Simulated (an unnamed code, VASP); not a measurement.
# C in two plane-wave programs

Aim: how closely do two programs agree when they are given the same cell, functional and k mesh? The structure shown is the start of the unnamed-code relaxation below; VASP solves that cell, so the two are compared at the walk's first step.

Calculated with the unnamed code; plane waves, with VASP 6.6.1 beside it; PBEsol.

**1. The structure**

The cell holds 2 atoms: 2 C. Cell: a = 2.459 Å, b = 2.422 Å, c = 23.800 Å, α = 90.0°, β = 90.0°, γ = 120.5°. Vacuum lies along c.

As a file:

```cif
data_structure
_symmetry_space_group_name_H-M 'P 1'
_symmetry_Int_Tables_number 1
_cell_length_a 2.4586
_cell_length_b 2.4219
_cell_length_c 23.8000
_cell_angle_alpha 90.000
_cell_angle_beta 90.000
_cell_angle_gamma 120.504
_cell_volume 122.10
loop_
_atom_site_label
_atom_site_type_symbol
_atom_site_fract_x
_atom_site_fract_y
_atom_site_fract_z
_atom_site_occupancy
C1 C 0.33307 0.66613 0.42017 1
C2 C 0.66693 0.33387 0.42017 1
```

**2. The unnamed code: relaxation, PBEsol**

The unnamed code runs on its PAW soft_1 files.

The two programs are compared at the cell with which this relaxation starts, whose forces are those of its first step.

Contents of input.yaml:

```yaml
crystal:
  lattice:
    - [2.458648963, 0.0, 0.0]
    - [-1.2293244815, 2.0866674117, 0.0]
    - [0.0, 0.0, 23.8]
  atoms:
    - { symbol: C, position: [0.3330665394, 0.6661330788, 0.4201680672] }
    - { symbol: C, position: [0.6669334606, 0.3338669212, 0.4201680672] }
  periodic: [true, true, false]
kpoints:
  mp_grid: { grid: [24, 24, 1] }
hamiltonian:
  xc: pbesol
  pseudopotentials: { kind: paw, paw: { folder: soft_1 }, xc_functional: pbe }
scf:
  occupations: { method: methfessel_paxton, width: 0.2 }
output:
  forces: true
  stress: true
  eigenvalues: true
relax:
  adjacent_minimum: "off"
  f_tol: 0.001
  max_steps: 60
```

On the command line:

```sh
$ dft run input.yaml --threads 4 --pin off --max-ram 16384MiB --backend cpu --events-out ev --progress --plain --runs-dir out
```

Numbers of over 12 decimals in the logs are rounded to 6 here.

Log:

```text
Warning: output.stress: scf.convergence.dr2_threshold = 1e-9 eV (the default of a walk held to its f_tol) is looser than the 2e-10 eV advised for a printed stress (1e-10 eV for each atom of the cell: 2). What an SCF threshold leaves in a stress goes as its square root, and in the free energy as the threshold itself, and one threshold admits the most on a small cell: [figures from the program's tests cut] Every solve  [...]
Engine: dft, aarch64-unknown-linux-gnu
Pseudopotentials: kind: paw
Pseudopotential: C, paw, valence charge 4, recommended cutoff 420 eV (normal), soft_1/C.paw
Functional definition: PBEsol
  exchange = pbesol_x
  correlation = pbesol_c
Crystal: 2 atoms, lattice volume = 122.103 Å³
Basis set: ecut = 420 eV, 2317 PW (Γ), exchange–correlation on 36×36×320 points (8 copies of the dense FFT grid, shifted against one another)
Bands: 8, of which v1, the nominal top of the filled ones, is band 4 counted from 1 (3 counted from 0)
Symmetry: 8 space group operations
Space group: Cmmm (ITA 65), of the structure as read, at distance tolerance 5.0e-5 Å
k-points: 157 of 576
Non-local potential: C, projectors of the file, l = 0: 2, l = 1: 2, l = 2: 1
PAW form: soft (Blöchl's): semilocal exchange-correlation on the pseudo side does not see the compensation charge
PAW frozen core: C, regenerated for the run's functional, and the local potential with it (the file was generated under x = pbe(κ = 0.804, μ = 0.219515), c = pbe(β = 0.066725))
PAW one-centre angular grid: C, 110 points (default); XC on 64 Gauss nodes
Initial density: superposition of atomic densities (neutral atoms: chi_scale 0, normalization atom)
Initial wavefunctions: pseudopotential atomic-orbital guess
Functional: x = pbesol(κ = 0.804, μ = 0.123457), c = pbesol(β = 0.046)
SCF iter   1: F=—  HF=-494.627553 eV  |F-HF|=—  |Δ(HF+E_count)|=         —  Δρ=5.05e-2  dr2=2.83e0  ethr=3.10e-3  ⟨swp⟩=8.4  Hψ=13228  notcnv=0
preconditioner: auto → none  [insulator: Δε(μ)=0.272 eV  Ē_g=18.996 eV  σ=0.200 eV  W_gap=0.91  n_scr=12 (ndim 8)  ℏωp=9.5 eV  f_vac=0.800  D(μ)=0.03/eV (n_scr^D=0)  ε∞_Penn≈1.3]
SCF iter   2: F=—  HF=-493.428866 eV  |F-HF|=—  |Δ(HF+E_count)|=    1.20e0  S|Δr|=    0.00e0  Δρ=1.77e-2  dr2=2.26e-1  ethr=3.10e-3  ⟨swp⟩=4.0  Hψ=4603  notcnv=0
SCF iter   3: F=—  HF=-493.353776 eV  |F-HF|=—  |Δ(HF+E_count)|=   7.51e-2  S|Δr|=    0.00e0  Δρ=3.34e-3  dr2=4.27e-3  ethr=2.82e-3  ⟨swp⟩=3.4  Hψ=3579  notcnv=0
SCF iter   4: F=—  HF=-493.353828 eV  |F-HF|=—  |Δ(HF+E_count)|=   5.12e-5  S|Δr|=    0.00e0  Δρ=2.26e-4  dr2=9.97e-5  ethr=5.33e-5  ⟨swp⟩=2.8  Hψ=2502  notcnv=0
SCF iter   5: F=—  HF=-493.353796 eV  |F-HF|=—  |Δ(HF+E_count)|=   3.13e-5  S|Δr|=    0.00e0  Δρ=3.36e-5  dr2=6.32e-7  ethr=1.25e-6  ⟨swp⟩=3.0  Hψ=2224  notcnv=0
iter 6 did not close the SCF: its close was put off until two iterations running show no level that it waits for move by more than its bar (scf_convergence_deferred on its scf_iter line)
SCF iter   6: F=-493.353796 eV  HF=-493.353796 eV  |F-HF|=5.35e-9  |Δ(HF+E_count)|=   9.24e-8  S|Δr|=    0.00e0  Δρ=6.49e-6  dr2=2.68e-8  ethr=1.25e-9  ⟨swp⟩=13.8  Hψ=13676  notcnv=0
iter 7 did not close the SCF: its close was put off until two iterations running show no level that it waits for move by more than its bar (scf_convergence_deferred on its scf_iter line)
SCF iter   7: F=-493.353796 eV  HF=-493.353796 eV  |F-HF|=2.27e-10  |Δ(HF+E_count)|=   1.13e-8  S|Δr|=    0.00e0  Δρ=7.46e-7  dr2=5.41e-10  ethr=3.35e-10  ⟨swp⟩=3.9  Hψ=5969  notcnv=0
SCF iter   8: F=-493.353796 eV  HF=-493.353796 eV  |F-HF|=3.75e-12  |Δ(HF+E_count)|=  9.61e-11  S|Δr|=    0.00e0  Δρ=8.42e-8  dr2=5.31e-12  ethr=6.76e-12  ⟨swp⟩=2.4  Hψ=5140  notcnv=0
SCF 1 converged in 8 iterations: F = -493.353796 eV  dr2 = 5.31e-12
  greatest PAW one-centre occupation: 0.679 electrons in one spin orbital (limit 2), on the C atom at site 1 (counted from 0), in its partial waves of l = 0
relax step   1: F+E_penalty+E_count = -493.35379642 eV  Δ(F+E_penalty+E_count) = +0.000e0 eV  max|allowed force component| = 1.627e-1 eV/Å  Δτ_max = 0.0000 Å  (8 SCF iters, dr2 threshold 1.00e-7 eV, accepted)
[...]
relax step   2: F+E_penalty+E_count = -493.35395341 eV  Δ(F+E_penalty+E_count) = -1.570e-4 eV  max|allowed force component| = 8.926e-2 eV/Å  Δτ_max = 0.0006 Å  (2 SCF iters, dr2 threshold 1.65e-6 eV, accepted)
[...]
relax step   3: F+E_penalty+E_count = -493.35401702 eV  Δ(F+E_penalty+E_count) = -6.361e-5 eV  max|allowed force component| = 4.095e-3 eV/Å  Δτ_max = 0.0008 Å  (3 SCF iters, dr2 threshold 4.98e-7 eV, accepted)
[...]
relax step   4: F+E_penalty+E_count = -493.35401702 eV  Δ(F+E_penalty+E_count) = -5.144e-10 eV  max|allowed force component| = 4.087e-3 eV/Å  Δτ_max = 0.0000 Å  (3 SCF iters, accepted)
[...]
relax step   5: F+E_penalty+E_count = -493.35401716 eV  Δ(F+E_penalty+E_count) = -1.402e-7 eV  max|allowed force component| = 1.037e-4 eV/Å  Δτ_max = 0.0000 Å  (3 SCF iters, accepted)
SCF converged after 3 iterations
Stability not checked: this state was not tested for a lower state beside it, because cold or Methfessel-Paxton smearing, or corrected tetrahedra, fill the levels in a way that the test cannot read (fill_not_monotonic; see scf.lower_state_search)
Free energy (F): -493.354017 eV
Harris-Foulkes:  -493.354017 eV  (|F-HF|=1.10e-11)
Internal energy: -493.353875 eV  (E = F + TS)
E sigma→0 (E₀):  -493.353982 eV
Entropy (-TS):   -0.000142 eV (-0.071 meV/atom)
Fermi energy:    -4.217355 eV
Step filling:    the computed levels leave a gap of 0.2047 eV = 1.0 smearing widths at the electron count; against every level under it full and every level over it empty, smearing changes F+E_penalty+E_count by +0.032 meV and its σ→0 estimate by +0.068 meV
--- Per-component energies (eV) ---
  E_band       = -107.959601
  E_kinetic    = 178.746479
  E_local      = -6290.309619  (includes V_loc(G=0)·N_el)
  E_nonlocal   = 47.445027
  E_hartree    = 3043.997937
  E_xc         = -93.560181
  E_vxc        = -115.666094  (∫ρ·V_xc dr)
  E_paw        = -192.639566  (= ΣΔE_a)
  E_vpaw       = -16.171301  (= ΣTr[D̂ρ^β])
  E_aug_tail   = 0.000029  (compensation charges beyond the density's cutoff)
  E_ewald      = 2812.923818
  E_core_change = 0.042201  (= ΣΔE_core)
  E_smearing   = -0.000142  (= −TS)
  E_closure    = -0.000000  (closes the sum)
  Σ components = -493.354017   (vs F -493.354017, Δ=0.00e0)
--- Forces (eV/Å), atoms counted from 1 ---
  atom   1  C     -0.00000000     0.00010367     0.00000000
  atom   2  C      0.00000000    -0.00010367     0.00000000
  max |Σ_I F_I| component: 0.00e0 eV/Å
--- 2D stress c σ (N/m, compression-positive) ---
        1.527428      -0.000000       0.000000
       -0.000000       7.448024       0.000000
        0.000000       0.000000       0.000000
  P = ½ c Tr σ = 4.4877 N/m
--- Band table (eV; the first three rows and the last of 157) ---
  k-point 0: bands = ["-24.0218", "-12.1387", "-7.3208", "-7.0856", "-0.9338 (-0.9341°)", "-0.1533 (-0.1727°)", "0.4924", "0.7680"]
  k-point 1: bands = ["-23.9790", "-12.0868", "-7.4198", "-7.2518", "-0.8756 (-0.8759°)", "-0.0940 (-0.1134°)", "0.5520", "0.8275"]
  k-point 2: bands = ["-23.8505", "-11.9313", "-7.7278", "-7.6953", "-0.7009 (-0.7012°)", "0.0836 (0.0646°)", "0.7309", "1.0058"]
  k-point 156: bands = ["-19.7270", "-14.6822", "-13.4009", "-7.1618", "-1.2530", "5.0408 (5.0407°)", "5.7456", "6.6684"]
  ° read free of the cell's end (the report's vacuum.weakly_bound_levels)
--- Relaxed structure (5 steps of the walk, 5 accepted, 0 SCFs on fresh bases) ---
  F+E_penalty+E_count = -493.35401716 eV   max|allowed force component| = 1.037e-4 eV/Å
  cell:  # Å, volume = 122.1031 Å³
    - [2.458648963, 0.0, 0.0]
    - [-1.2293244815, 2.0866674117, 0.0]
    - [0.0, 0.0, 23.8]
  atoms:
    - { symbol: C, position: [0.332741, 0.665481, 0.420168] }
    - { symbol: C, position: [0.667259, 0.334519, 0.420168] }
```

Run time: 16 s. Hardware: 4 threads of Arm Neoverse V1, shared host; peak memory 0.5 GiB.

The column dr2 measures how far the density is from self-consistency, as an energy; F and HF (Harris–Foulkes) agree once it is small.

**3. VASP: single point, PBEsol, start cell, pair 1**

The same cell, functional, mesh and smearing now go to VASP, with its own data sets.

Lines of VASP's logs that name or quote its potential files are left out.

Contents of INCAR:

```
SYSTEM = C
PREC = Accurate
ENCUT = 520
EDIFF = 1E-06
NELM = 120
ISMEAR = 1
SIGMA = 0.2
LREAL = .FALSE.
ALGO = Normal
GGA = PS
NBANDS = 10
LORBIT = 11
LWAVE = .FALSE.
LCHARG = .FALSE.
ISIF = 2
LDIPOL = .TRUE.
IDIPOL = 3
DIPOL = 0.5 0.5 0.42
LVHAR = .TRUE.
LASPH = .TRUE.
GGA_COMPAT = .FALSE.
EFERMI = MIDGAP
NELMDL = -8
KPAR = 2
```

Contents of POSCAR:

```
C
1.0
    2.4586489630      0.0000000000      0.0000000000
   -1.2293244815      2.0866674117      0.0000000000
    0.0000000000      0.0000000000     23.8000000000
C
2
Direct
    0.3330663966      0.6661327932      0.4201680672
    0.6669333089      0.3338666179      0.4201680672
```

Contents of KPOINTS:

```
Automatic mesh
0
Gamma
24 24 1
0 0 0
```

PAW data sets: C (PBE family, release 64).

On the command line:

```sh
$ mpirun -np 2 vasp_std
```

Log:

```text
[banner, memory and clock lines left out]
running    2 mpi-ranks, on    1 nodes
 distrk:  each k-point on    1 cores,    2 groups
 distr:  one band on    1 cores,    1 groups

 POSCAR found type information on POSCAR C
 POSCAR found :  1 types and       2 ions
|                                                                             |
|               ----> ADVICE to this user running VASP <----                  |
|                                                                             |
|     You enforced a specific xc type in the INCAR file but a different       |
|     [... a line on the potential file left out ...]
|     I HOPE YOU KNOW WHAT YOU ARE DOING!                                     |
|                                                                             |

 LDA part: xc-table for (Slater+PW92), standard interpolation
 POSCAR, INCAR and KPOINTS ok, starting setup
 FFT: planning ... GRIDC
 FFT: planning ... GRID_SOFT
 FFT: planning ... GRID
 WAVECAR not read
 entering main loop
       N       E                     dE             d eps       ncg     rms          rms(c)
DAV:   1     0.543043765956E+02    0.54304E+02   -0.33581E+03  3340   0.571E+02
DAV:   2    -0.156056326842E+02   -0.69910E+02   -0.58659E+02  4386   0.118E+02
DAV:   3    -0.206248599920E+02   -0.50192E+01   -0.50014E+01  4600   0.430E+01
DAV:   4    -0.206726698228E+02   -0.47810E-01   -0.47800E-01  4932   0.444E+00
DAV:   5    -0.206729054047E+02   -0.23558E-03   -0.23557E-03  4668   0.249E-01
DAV:   6    -0.206729071875E+02   -0.17828E-05   -0.17827E-05  4738   0.170E-02
DAV:   7    -0.206729071985E+02   -0.10948E-07   -0.10621E-07  4856   0.124E-03
DAV:   8    -0.206729071986E+02   -0.14415E-09   -0.12723E-09  4828   0.105E-04    0.668E+00
DAV:   9    -0.196502716830E+02    0.10226E+01   -0.94128E-01  3750   0.577E+00    0.390E+00
DAV:  10    -0.192630470570E+02    0.38722E+00   -0.12596E+00  4252   0.660E+00    0.959E-01
DAV:  11    -0.192580969864E+02    0.49501E-02   -0.25445E-02  4152   0.108E+00    0.121E-01
DAV:  12    -0.192571325428E+02    0.96444E-03   -0.80942E-04  4528   0.166E-01    0.868E-02
DAV:  13    -0.192546745698E+02    0.24580E-02   -0.49245E-03  3936   0.288E-01    0.792E-02
DAV:  14    -0.192549639991E+02   -0.28943E-03   -0.81333E-05  4300   0.554E-02    0.312E-02
DAV:  15    -0.192554996916E+02   -0.53569E-03   -0.23638E-04  3866   0.751E-02    0.269E-02
DAV:  16    -0.192559137898E+02   -0.41410E-03   -0.39501E-05  4142   0.332E-02    0.841E-03
DAV:  17    -0.192564461052E+02   -0.53232E-03   -0.64045E-05  3768   0.313E-02    0.608E-03
DAV:  18    -0.192566029230E+02   -0.15682E-03   -0.10081E-05  3848   0.125E-02    0.157E-03
DAV:  19    -0.192566317786E+02   -0.28856E-04   -0.13606E-06  3926   0.495E-03    0.133E-03
DAV:  20    -0.192566460979E+02   -0.14319E-04   -0.27912E-07  3762   0.259E-03    0.115E-03
DAV:  21    -0.192566479187E+02   -0.18208E-05   -0.19018E-08  4152   0.850E-04    0.209E-04
DAV:  22    -0.192566501490E+02   -0.22303E-05   -0.27865E-08  3396   0.658E-04    0.202E-04
DAV:  23    -0.192566502518E+02   -0.10284E-06   -0.35067E-10  4284   0.117E-04
   1 F= -.19256650E+02 E0= -.19256627E+02  d E =-.698695E-04
```

Parts of OUTCAR (step 3):

```text
ion  position               nearest neighbor table
   1  0.333  0.666  0.420-   2 1.39   2 1.41   2 1.41
   2  0.667  0.334  0.420-   1 1.39   1 1.41   1 1.41

  LATTYP: Found a base centered orthorhombic cell.
 ALAT       =     2.4586489630
 B/A-ratio  =     1.6974097914
 C/A-ratio  =     9.6801130857

 Subroutine GETGRP returns: Found  8 space group operations
 (whereof  4 operations were pure point group operations)

The static configuration has the point symmetry C_2v.
 The point group associated with its full space group is D_2h.

 Found    157 irreducible k-points:

   k-points           NKPTS =    157   k-points in BZ     NKDIM =    157   number of bands    NBANDS=     10

   dimension x,y,z NGX =    18 NGY =   18 NGZ =  180
   dimension x,y,z NGXF=    36 NGYF=   36 NGZF=  360

   ENCUT  =  520.0 eV  38.22 Ry    6.18 a.u.   4.57  4.50 44.25*2*pi/ulx,y,z

   NELECT =       8.0000    total number of electrons

 k-points in reciprocal lattice and weights: Automatic mesh
   0.00000000  0.00000000  0.00000000       0.002
   0.04166667  0.00000000  0.00000000       0.007
   0.08333333  0.00000000  0.00000000       0.007
   0.12500000  0.00000000  0.00000000       0.007
   0.16666667  0.00000000  0.00000000       0.007
   0.20833333  0.00000000  0.00000000       0.007
   0.25000000  0.00000000  0.00000000       0.007
   0.29166667 -0.00000000  0.00000000       0.007
   0.33333333  0.00000000  0.00000000       0.007
[...]
0.08333333  0.45833333  0.00000000       0.003
   0.00000000  0.50000000  0.00000000       0.002

 dipolmoment           0.000000      0.000000      0.000001 electrons x Angstroem

 average (electrostatic) potential at core
       1 -58.3684       2 -58.3684

 E-fermi :  -2.9320

 k-point     1 :       0.0000    0.0000    0.0000
  band No.  band energies     occupation
      1     -22.7339      2.00000
      2     -10.8501      2.00000
      3      -5.9954      2.00000
      4      -5.8452      2.00000
      5       0.3495     -0.00000
      6       1.1310      0.00000
      7       1.3540      0.00000
      8       1.9561      0.00000
      9       2.2977      0.00000
    ...

 k-point     2 :       0.0417    0.0000    0.0000
  band No.  band energies     occupation
      1     -22.6923      2.00000
      2     -10.7999      2.00000
      3      -6.1527      2.00000
      4      -5.9537      2.00000
      5       0.4059     -0.00000
      6       1.1885      0.00000
      7       1.4120      0.00000
      8       2.0139      0.00000
      9       2.3552      0.00000
    ...

 k-point     3 :       0.0833    0.0000    0.0000
  band No.  band energies     occupation
      1     -22.5677      2.00000
      2     -10.6496      2.00000
      3      -6.6354      2.00000
      4      -6.2221      2.00000
      5       0.5750     -0.00000
      6       1.3609      0.00000
      7       1.5863      0.00000
      8       2.1870      0.00000
      9       2.5280      0.00000
    ...

  Total        0.5748912      2.5611531     -0.0108500      0.0000000      0.0000000      0.0000000
  in kB        7.5434417     33.6062005     -0.1423688      0.0000000      0.0000000      0.0000000
  external PRESSURE =      13.6690911 kB  Pullay stress =       0.0000000 kB

  energy-cutoff  :      520.00
  volume of cell :      122.10
      direct lattice vectors                 reciprocal lattice vectors
     2.458648963  0.000000000  0.000000000     0.406727441  0.239616528  0.000000000
    -1.229324481  2.086667412  0.000000000     0.000000000  0.479233056  0.000000000
     0.000000000  0.000000000 23.800000000     0.000000000  0.000000000  0.042016807

 POSITION                                       TOTAL-FORCE (eV/Angst)
 -----------------------------------------------------------------------------------
      0.00000      1.39000     10.00000         0.000000     -0.166909      0.000000
      1.22932      0.69667     10.00000         0.000000      0.166909      0.000000
 -----------------------------------------------------------------------------------
    total drift:                               -0.000000      0.000227     -0.000010

  FREE ENERGIE OF THE ION-ELECTRON SYSTEM (eV)
  ---------------------------------------------------
  free  energy   TOTEN  =       -19.2566502518 eV

  energy  without entropy=      -19.2565803823  energy(sigma->0) =      -19.25662696

 vacuum level on the upper side and lower side of the slab         1.284         1.284

 total charge
# of ion       s       p       d       tot
------------------------------------------
    1        0.868   1.822   0.000   2.690
    2        0.868   1.822   0.000   2.690
--------------------------------------------------
tot          1.736   3.644   0.000   5.380

[... 3 further parts left out ...]
```

The gap is under twice the smearing width, so the edge states are partly filled and the run can't tell a small gap from a semimetal. Methfessel-Paxton smearing is not meant for a cell with a gap.

**4. Side by side**

Known differences besides the potentials themselves: the unnamed code cuts the interaction across the vacuum, VASP repeats the sheet with a dipole correction (LDIPOL); the cutoff is 420 eV in the unnamed code and 520 eV in VASP; the unnamed code makes its cores anew for this functional, VASP keeps those of its PBE data sets. Total energies have different zeros and are not compared.

Forces (eV/Å; atoms numbered as in POSCAR):

| atom | unnamed code x, y, z | VASP x, y, z |
| --- | --- | --- |
| C1 | 0.000, -0.163, 0.000 | 0.000, -0.167, 0.000 |
| C2 | 0.000, 0.163, 0.000 | 0.000, 0.167, 0.000 |

The forces differ by 2.4 meV/Å r.m.s., which is 2.5 % of the r.m.s. force of 0.096 eV/Å (both taken over all components). Where the cell holds vacuum, a pressure given here is an average over it and none of the material.

**5. The unnamed code: relaxation, PBEsol**

The two programs are compared at the cell with which this relaxation starts, whose forces are those of its first step.

The structure compared here is the start of the unnamed-code relaxation; VASP solves that cell, so the two are compared at the walk's first step.

input.yaml, the sections that differ from step 2:

```yaml
crystal:
  lattice:
    - [2.4832354526, 0.0, 0.0]
    - [-1.2416177263, 2.1292524609, 0.0]
    - [0.0, 0.0, 23.8]
  atoms:
    - { symbol: C, position: [0.3333333333, 0.6666666667, 0.4201680672] }
    - { symbol: C, position: [0.6666666667, 0.3333333333, 0.4201680672] }
  periodic: [true, true, false]
# kpoints, hamiltonian, scf, output, relax: as in step 2
```

On the command line:

```sh
$ dft run input.yaml --threads 4 --pin off --max-ram 16384MiB --backend cpu --events-out ev --progress --plain --runs-dir out
```

Log:

```text
[...]
Crystal: 2 atoms, lattice volume = 125.841 Å³
Basis set: ecut = 420 eV, 2365 PW (Γ), exchange–correlation on 36×36×320 points (8 copies of the dense FFT grid, shifted against one another)
Bands: 8, of which v1, the nominal top of the filled ones, is band 4 counted from 1 (3 counted from 0)
Symmetry: 8 space group operations
[...]
° read free of the cell's end (the report's vacuum.weakly_bound_levels)
--- Relaxed structure (5 steps of the walk, 5 accepted, 0 SCFs on fresh bases) ---
  F+E_penalty+E_count = -493.37226414 eV   max|allowed force component| = 8.243e-6 eV/Å
  cell:  # Å, volume = 125.8410 Å³
    - [2.4832354526, 0.0, 0.0]
    - [-1.2416177263, 2.1292524609, 0.0]
    - [0.0, 0.0, 23.8]
  atoms:
    - { symbol: C, position: [0.333109, 0.666219, 0.420168] }
    - { symbol: C, position: [0.666891, 0.333781, 0.420168] }
[key lines of the parts left out:]
SCF converged after 3 iterations
Free energy (F): -493.372264 eV
Fermi energy:    -4.348124 eV
P = ½ c Tr σ = -2.0592 N/m
```

Wall time 16 s (4 threads of Arm Neoverse V1, shared host); peak memory 0.5 GiB.

(Continued in part 2 of 2.)

[Lines on the potential files, build, host, timing and source positions are cut from VASP's logs without a mark.]

[Logs are printed without paths, hosts, clocks, repeated set-up lines and the standing remarks that a program may print on its own settings, such as how far it seeks lower states.]

[Hosts, paths, dates, database ids (printed as entryN), source tags and the programs' standing remarks are cut or masked in the printed files.]

[VASP runs that did not converge can be left out without a line of their own.]
